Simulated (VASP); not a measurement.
Method: PBEsol GGA, VASP's PBE PAW potentials (set 64) (plane waves; VASP). Each cell was relaxed at this level, without spin-orbit coupling.

**Question.** Which of these comes out without a gap?
(A) AlP, F-43m (216)
(B) BAs, F-43m (216)
(C) TlCl, Pm-3m (221)
(D) Be, P6_3/mmc (194)

**Answer.** D, Be, P6_3/mmc (194). The others have gaps of 1.45 eV (AlP, F-43m (216)), 1.80 eV (TlCl, Pm-3m (221)), 1.08 eV (BAs, F-43m (216)).
